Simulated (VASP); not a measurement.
OSZICAR of a VASP run on SnS (space group Cmcm):

### OSZICAR
```
       N       E                     dE             d eps       ncg     rms          rms(c)
DAV:   1     0.292236626649E+03    0.29224E+03   -0.15063E+04  2520   0.154E+03
DAV:   2     0.143451384960E+02   -0.27789E+03   -0.27490E+03  2704   0.401E+02
DAV:   3    -0.196067873435E+02   -0.33952E+02   -0.33437E+02  3120   0.144E+02
DAV:   4    -0.206746330457E+02   -0.10678E+01   -0.10668E+01  2920   0.288E+01
DAV:   5    -0.207098828883E+02   -0.35250E-01   -0.35245E-01  3680   0.478E+00    0.692E+00
DAV:   6    -0.199524542603E+02    0.75743E+00   -0.28456E+00  3240   0.843E+00    0.479E+00
DAV:   7    -0.199422964869E+02    0.10158E-01   -0.33733E-01  3208   0.258E+00    0.242E+00
DAV:   8    -0.199338739684E+02    0.84225E-02   -0.39572E-02  3152   0.146E+00    0.180E-01
DAV:   9    -0.199328654724E+02    0.10085E-02   -0.74882E-03  3416   0.521E-01    0.109E-01
DAV:  10    -0.199328995023E+02   -0.34030E-04   -0.50310E-04  2856   0.121E-01    0.526E-02
DAV:  11    -0.199329034727E+02   -0.39704E-05   -0.50900E-05  3424   0.469E-02    0.153E-02
DAV:  12    -0.199329020636E+02    0.14091E-05   -0.72335E-06  2488   0.142E-02    0.559E-03
DAV:  13    -0.199329019258E+02    0.13779E-06   -0.14454E-06  1960   0.815E-03
   1 F= -.19932902E+02 E0= -.19932868E+02  d E =-.687099E-04
```

Q: Which electronic solver shows in the log?

A: It is blocked Davidson (ALGO = Normal, or the opening steps of other solvers). The INCAR had ALGO = Normal.

Q: Can the final energy be trusted as converged?

A: The calculation finished and met its thresholds. It stopped with EDIFF = 1E-6, NELM = 100 (LDA (Ceperley-Alder, Perdew-Zunger), plane waves, VASP's LDA PAW potentials (set 64)).

The structure comes from a computed database's SnS entry; how it stands against other phases isn't given here. The cell was not relaxed at this level. The run is one of a series of settings (GGA removed, POTCAR Sn_d S (LDA.64 set) against the base run), some of them coarse on purpose.
